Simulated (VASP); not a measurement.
All values below come from modified Becke-Johnson potential (mBJ) with spin-orbit coupling, VASP's PBE PAW potentials (set 64) (plane waves; VASP 6.6.1).

VASP ran on this input.

### POSCAR
```
Hg4Te4
6.651910
  1.0000000351   0.0000000000   0.0000000000
  0.0000000000   1.0000000351   0.0000000000
  0.0000000000   0.0000000000   1.0000000351
Hg Te
4 4
Cart
  0.0000000000   0.0000000000   0.0000000000
  0.5000000175   0.5000000175   0.0000000000
  0.5000000175   0.0000000000   0.5000000175
  0.0000000000   0.5000000175   0.5000000175
  0.2500000088   0.2500000088   0.2500000088
  0.7500000263   0.7500000263   0.2500000088
  0.7500000263   0.2500000088   0.7500000263
  0.2500000088   0.7500000263   0.7500000263
```

**INCAR**
```
! general
SYSTEM     = Hg4Te4
PREC       = Accurate
ENCUT      = 400
LREAL      = .FALSE.
LASPH      = .TRUE.

! electronic loop
EDIFF      = 1E-6
NELM       = 200
ALGO       = Normal
LMAXMIX    = 6
LMIXTAU    = .TRUE.

! smearing
ISMEAR     = 0
SIGMA      = 0.05

! functional
METAGGA    = MBJ
GGA_COMPAT = .FALSE.

! spin
MAGMOM     = 0 0 0 0 0 0 0 0 0 0 0 0 0 0 0 0 0 0 0 0 0 0 0 0
LSORBIT    = .TRUE.

! ions
ISIF       = 0

! output
LWAVE      = .FALSE.
LCHARG     = .FALSE.
```

File KPOINTS:
```
Regular mesh
0
Gamma
 4 4 4
0 0 0
```

POTCAR, in this order: Hg Te (PBE.64 set). Program: vasp_ncl. Read from the step before: WAVECAR.

Output

OSZICAR:
```
       N       E                     dE             d eps       ncg     rms          rms(c)
DAV:   1     0.555500036516E+04    0.55550E+04   -0.43612E+00  1908   0.154E+01    0.746E+00
DAV:   2     0.555506124025E+04    0.60875E-01   -0.33743E+00  1892   0.721E+00    0.648E+00
DAV:   3     0.555549462875E+04    0.43339E+00   -0.23163E-01  1948   0.203E+00    0.499E+00
DAV:   4     0.555631335689E+04    0.81873E+00   -0.32193E-01  1892   0.296E+00    0.180E+00
DAV:   5     0.555658285570E+04    0.26950E+00   -0.13085E-01  1900   0.185E+00    0.127E+00
DAV:   6     0.555670142665E+04    0.11857E+00   -0.41698E-03  2024   0.273E-01    0.875E-01
DAV:   7     0.555699285274E+04    0.29143E+00   -0.11643E-02  1934   0.460E-01    0.150E-01
DAV:   8     0.555709652085E+04    0.10367E+00   -0.63965E-03  1954   0.309E-01    0.748E-02
DAV:   9     0.555717063157E+04    0.74111E-01   -0.30194E-03  1970   0.243E-01    0.593E-02
DAV:  10     0.555713293610E+04   -0.37695E-01   -0.27037E-03  1936   0.218E-01    0.159E-01
DAV:  11     0.555716772815E+04    0.34792E-01   -0.61163E-04  1916   0.132E-01    0.298E-02
DAV:  12     0.555717679408E+04    0.90659E-02   -0.37574E-04  1954   0.105E-01    0.389E-02
DAV:  13     0.555717992648E+04    0.31324E-02   -0.99986E-06  1986   0.158E-02    0.281E-02
DAV:  14     0.555718534186E+04    0.54154E-02   -0.26844E-06  1518   0.847E-03    0.148E-02
DAV:  15     0.555719044298E+04    0.51011E-02   -0.35530E-06  1524   0.793E-03    0.683E-03
DAV:  16     0.555719098225E+04    0.53928E-03   -0.12943E-06  1392   0.554E-03    0.482E-03
DAV:  17     0.555719020872E+04   -0.77354E-03   -0.99563E-07  1376   0.412E-03    0.300E-03
DAV:  18     0.555719081611E+04    0.60739E-03   -0.37012E-07  1078   0.294E-03    0.312E-03
DAV:  19     0.555719037590E+04   -0.44021E-03   -0.45216E-08  1066   0.134E-03    0.168E-03
DAV:  20     0.555718998653E+04   -0.38937E-03   -0.28167E-08  1018   0.850E-04    0.969E-04
DAV:  21     0.555718992057E+04   -0.65965E-04   -0.89927E-09  1018   0.506E-04    0.662E-04
DAV:  22     0.555718987730E+04   -0.43269E-04   -0.49677E-09  1018   0.349E-04    0.386E-04
DAV:  23     0.555718985107E+04   -0.26225E-04   -0.16520E-09  1018   0.213E-04    0.143E-04
DAV:  24     0.555718990124E+04    0.50173E-04   -0.67779E-10  1018   0.179E-04    0.145E-04
DAV:  25     0.555718989922E+04   -0.20259E-05   -0.11375E-10  1018   0.644E-05    0.164E-04
DAV:  26     0.555718986390E+04   -0.35315E-04   -0.33119E-10  1018   0.113E-04    0.605E-05
DAV:  27     0.555718986078E+04   -0.31250E-05   -0.43036E-12  1018   0.354E-05    0.546E-05
DAV:  28     0.555718985951E+04   -0.12692E-05    0.14828E-11  1018   0.140E-05    0.509E-05
DAV:  29     0.555718986139E+04    0.18773E-05    0.17782E-11  1000   0.697E-06    0.576E-05
DAV:  30     0.555718985215E+04   -0.92314E-05    0.29507E-11  1000   0.247E-05    0.151E-05
DAV:  31     0.555718985062E+04   -0.15307E-05    0.54234E-11  1000   0.970E-06    0.994E-06
DAV:  32     0.555718985039E+04   -0.23813E-06    0.42592E-11  1000   0.616E-06
   1 F= 0.55571899E+04 E0= 0.55571903E+04  d E =-.881546E-03  mag=     0.0000     0.0000     0.0000
```

File OUTCAR:
```
------------------------ aborting loop because EDIFF is reached ----------------------------------------
  volume of cell :      294.33
      direct lattice vectors                 reciprocal lattice vectors
     6.651910233  0.000000000  0.000000000     0.150332756  0.000000000  0.000000000
     0.000000000  6.651910233  0.000000000     0.000000000  0.150332756  0.000000000
     0.000000000  0.000000000  6.651910233     0.000000000  0.000000000  0.150332756
 POSITION                                       TOTAL-FORCE (eV/Angst)
 -----------------------------------------------------------------------------------
      0.00000      0.00000      0.00000         0.000000      0.000000     -0.000000
      3.32596      3.32596      0.00000        -0.000000     -0.000000      0.000000
      3.32596      0.00000      3.32596         0.000000     -0.000000     -0.000000
      0.00000      3.32596      3.32596        -0.000000      0.000000     -0.000000
      1.66298      1.66298      1.66298         0.000000     -0.000000      0.000000
      4.98893      4.98893      1.66298        -0.000000      0.000000      0.000000
      4.98893      1.66298      4.98893         0.000000     -0.000000      0.000000
      1.66298      4.98893      4.98893        -0.000000     -0.000000      0.000000
 -----------------------------------------------------------------------------------
    total drift:                                0.000000      0.000000      0.000000
  FREE ENERGIE OF THE ION-ELECTRON SYSTEM (eV)
  ---------------------------------------------------
  free  energy   TOTEN  =      5557.1898503853 eV

  energy  without entropy=     5557.1907319315  energy(sigma->0) =     5557.19029116

     CMBJ =    1.0000

     CMBJA=   -0.0120

     CMBJB=    1.0230

     CMBJE=    0.5000

    CMBJ =    1.2580

 Ion:    1  E_soc:     -0.5337520

 Ion:    2  E_soc:     -0.5337520

 Ion:    3  E_soc:     -0.5337520

 Ion:    4  E_soc:     -0.5337520

 Ion:    5  E_soc:     -0.2103951

 Ion:    6  E_soc:     -0.2103951

 Ion:    7  E_soc:     -0.2103951

 Ion:    8  E_soc:     -0.2103951
```
(Selected blocks of OUTCAR.)

### OUTCAR
```
 val. band max:        2.6663092822   @ k =   0.0000   0.0000   0.0000

 cond. band min:       2.6663093015   @ k =   0.0000   0.0000   0.0000


 Fermi energy:         2.6663092919

 k-point     1 :       0.0000    0.0000    0.0000
  band No.  band energies     occupation
      1      -8.7463      1.00000
      2      -8.7463      1.00000
      3      -8.1887      1.00000
      4      -8.1887      1.00000
      5      -8.1887      1.00000
      6      -8.1887      1.00000
      7      -8.1887      1.00000
      8      -8.1887      1.00000
      9      -5.3466      1.00000
     10      -5.3466      1.00000
     11      -5.3466      1.00000
     12      -5.3466      1.00000
     13      -5.2600      1.00000
     14      -5.2600      1.00000
     15      -5.2600      1.00000
     16      -5.2600      1.00000
     17      -5.2600      1.00000
     18      -5.2600      1.00000
     19      -4.9776      1.00000
     20      -4.9776      1.00000
     21      -4.9776      1.00000
     22      -4.9776      1.00000
     23      -4.9776      1.00000
     24      -4.9776      1.00000
     25      -3.8702      1.00000
     26      -3.8702      1.00000
     27      -3.5909      1.00000
     28      -3.5909      1.00000
     29      -3.5909      1.00000
     30      -3.5909      1.00000
     31      -3.5909      1.00000
     32      -3.5909      1.00000
     33      -3.4585      1.00000
     34      -3.4585      1.00000
     35      -3.4585      1.00000
     36      -3.4585      1.00000
     37      -3.4012      1.00000
     38      -3.4012      1.00000
     39      -3.4012      1.00000
     40      -3.4012      1.00000
     41      -3.4012      1.00000
     42      -3.4012      1.00000
     43      -3.0376      1.00000
     44      -3.0376      1.00000
     45      -3.0376      1.00000
     46      -3.0376      1.00000
     47      -3.0376      1.00000
     48      -3.0376      1.00000
     49      -2.1742      1.00000
     50      -2.1742      1.00000
     51      -2.1742      1.00000
...
```

mBJ is a potential without an energy functional, so only the levels count.

The cell is a supercell. The cell's shape comes from a PBE relaxation.
